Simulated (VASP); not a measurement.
All values below come from SCAN meta-GGA, VASP's PBE PAW potentials (set 64) (plane waves; VASP).

Input for VASP

**POSCAR**
```
LiH
1
    0.0000000000     1.9912332648     1.9912332648
    1.9912332648     0.0000000000     1.9912332648
    1.9912332648     1.9912332648     0.0000000000
Li H
1 1
Direct
  0.0000000000   0.0000000000   0.0000000000
  0.5000000000   0.5000000000   0.5000000000
```

### INCAR
```
ALGO  =  Normal
EDIFF  =  1E-7
ENCUT  =  520
ISIF  =  2
ISMEAR  =  -5
LASPH  =  .True.
LCHARG  =  .False.
LMIXTAU  =  .True.
LORBIT  =  11
LREAL  =  .False.
LWAVE  =  .False.
METAGGA  =  SCAN
NEDOS  =  601
NELM  =  100
PREC  =  Accurate
SYSTEM  =  LiH
```

File KPOINTS_OPT:
```
k-points along high-symmetry lines
10
Line-mode
Reciprocal
  0.000000   0.000000   0.000000 ! GAMMA
  0.500000   0.000000   0.500000 ! X

  0.500000   0.000000   0.500000 ! X
  0.625000   0.250000   0.625000 ! U

  0.375000   0.375000   0.750000 ! K
  0.000000   0.000000   0.000000 ! GAMMA

  0.000000   0.000000   0.000000 ! GAMMA
  0.500000   0.500000   0.500000 ! L

  0.500000   0.500000   0.500000 ! L
  0.500000   0.250000   0.750000 ! W

  0.500000   0.250000   0.750000 ! W
  0.500000   0.000000   0.500000 ! X
```

File KPOINTS:
```
Automatic
0
G
 13 13 13
0 0 0
```

POTCAR, in this order: Li_sv H (PBE.64 set). Program: vasp_std.

Output of the run:

File OSZICAR:
```
       N       E                     dE             d eps       ncg     rms          rms(c)
DAV:   1    -0.235975182017E+01   -0.23598E+01   -0.15772E+03  1026   0.640E+02
DAV:   2    -0.733487028215E+01   -0.49751E+01   -0.49751E+01  1374   0.722E+01
DAV:   3    -0.743587710614E+01   -0.10101E+00   -0.10101E+00  1254   0.933E+00
DAV:   4    -0.743756846909E+01   -0.16914E-02   -0.16914E-02  1362   0.925E-01
DAV:   5    -0.743757433215E+01   -0.58631E-05   -0.58631E-05  1302   0.516E-02    0.272E+00
DAV:   6    -0.685626984360E+01    0.58130E+00   -0.19948E-01  1560   0.407E+00    0.175E+00
DAV:   7    -0.713559018883E+01   -0.27932E+00   -0.62050E-01  1194   0.472E+00    0.766E-01
DAV:   8    -0.670553615304E+01    0.43005E+00   -0.18418E-01  1020   0.417E+00    0.211E-01
DAV:   9    -0.683059537102E+01   -0.12506E+00   -0.81304E-02  1044   0.346E+00    0.108E-01
DAV:  10    -0.684948626133E+01   -0.18891E-01   -0.29366E-02  1044   0.143E+00    0.678E-02
DAV:  11    -0.685032408558E+01   -0.83782E-03   -0.62512E-04  1320   0.275E-01    0.241E-02
DAV:  12    -0.685001697710E+01    0.30711E-03   -0.99252E-05  1014   0.129E-01    0.185E-02
DAV:  13    -0.685032716267E+01   -0.31019E-03   -0.17008E-04  1032   0.127E-01    0.344E-03
DAV:  14    -0.685031565568E+01    0.11507E-04   -0.13627E-05  1080   0.469E-02    0.464E-03
DAV:  15    -0.685032480450E+01   -0.91488E-05   -0.29777E-06  1056   0.151E-02    0.161E-03
DAV:  16    -0.685031517773E+01    0.96268E-05   -0.61209E-07  1188   0.945E-03    0.696E-04
DAV:  17    -0.685031829225E+01   -0.31145E-05   -0.48816E-07  1092   0.727E-03    0.241E-04
DAV:  18    -0.685031786479E+01    0.42746E-06   -0.11231E-08   780   0.160E-03    0.143E-04
DAV:  19    -0.685031793502E+01   -0.70224E-07   -0.57676E-09   510   0.124E-03
   1 F= -.68503179E+01 E0= -.68503179E+01  d E =0.000000E+00
       N       E                     dE             ncg
```

### OUTCAR
```
------------------------ aborting loop because EDIFF is reached ----------------------------------------
  FORCE on cell =-STRESS in cart. coord.  units (eV):
  Direction    XX          YY          ZZ          XY          YZ          ZX
  --------------------------------------------------------------------------------------
  Total        0.0085774      0.0085774      0.0085774      0.0000000     -0.0000000      0.0000000
  in kB        0.8702979      0.8702979      0.8702979      0.0000000     -0.0000000      0.0000000
  external PRESSURE =       0.8702979 kB  Pullay stress =       0.0000000 kB
  volume of cell :       15.79
      direct lattice vectors                 reciprocal lattice vectors
     0.000000000  1.991233265  1.991233265    -0.251100667  0.251100667  0.251100667
     1.991233265  0.000000000  1.991233265     0.251100667 -0.251100667  0.251100667
     1.991233265  1.991233265  0.000000000     0.251100667  0.251100667 -0.251100667
  FREE ENERGIE OF THE ION-ELECTRON SYSTEM (eV)
  ---------------------------------------------------
  free  energy   TOTEN  =        -6.8503179350 eV

  energy  without entropy=       -6.8503179350  energy(sigma->0) =       -6.85031794

 total charge

# of ion       s       p       d       tot
------------------------------------------
    1        2.018   0.022   0.000   2.040
    2        0.559   0.002   0.000   0.560
--------------------------------------------------
tot          2.577   0.024   0.000   2.600
```
(Selected blocks of OUTCAR.)

### OUTCAR
```
 val. band max:       -0.1506162997   @ k =  -0.4615   0.4615   0.0000

 cond. band min:       3.5383196606   @ k =  -0.4615   0.4615   0.0000


 Fermi energy:        -0.0456948716

 k-point     1 :       0.0000    0.0000    0.0000
  band No.  band energies     occupation
      1     -45.7767      2.00000
      2      -5.6457      2.00000
      3      17.7146      0.00000
      4      19.4229      0.00000
      5      19.4229      0.00000
      6      19.4235      0.00000

 k-point     2 :       0.0769    0.0000    0.0000
  band No.  band energies     occupation
      1     -45.7741      2.00000
      2      -5.5381      2.00000
      3      16.5915      0.00000
      4      18.7363      0.00000
      5      19.1261      0.00000
      6      19.1266      0.00000

 k-point     3 :       0.1538    0.0000    0.0000
  band No.  band energies     occupation
      1     -45.7663      2.00000
      2      -5.2200      2.00000
      3      13.9980      0.00000
      4      17.6959      0.00000
      5      18.5704      0.00000
      6      18.5709      0.00000

 k-point     4 :       0.2308    0.0000    0.0000
  band No.  band energies     occupation
      1     -45.7555      2.00000
      2      -4.7095      2.00000
      3      11.2222      0.00000
      4      16.7055      0.00000
      5      18.1150      0.00000
      6      18.1155      0.00000

 k-point     5 :       0.3077    0.0000    0.0000
  band No.  band energies     occupation
      1     -45.7440      2.00000
      2      -4.0548      2.00000
      3       8.7533      0.00000
      4      15.8786      0.00000
      5      17.8933      0.00000
      6      17.8939      0.00000

 k-point     6 :       0.3846    0.0000    0.0000
  band No.  band energies     occupation
      1     -45.7345      2.00000
      2      -3.3687      2.00000
      3       6.8236      0.00000
      4      15.2927      0.00000
      5      17.9236      0.00000
      6      17.9242      0.00000
...
```

The compound is LiH in the rock salt structure. It was relaxed first, which changed the volume by -7 %. The band edges printed above are those of the 13×13×13 mesh, which misses X. With the path included, both edges lie at X and the direct gap is 3.54 eV.
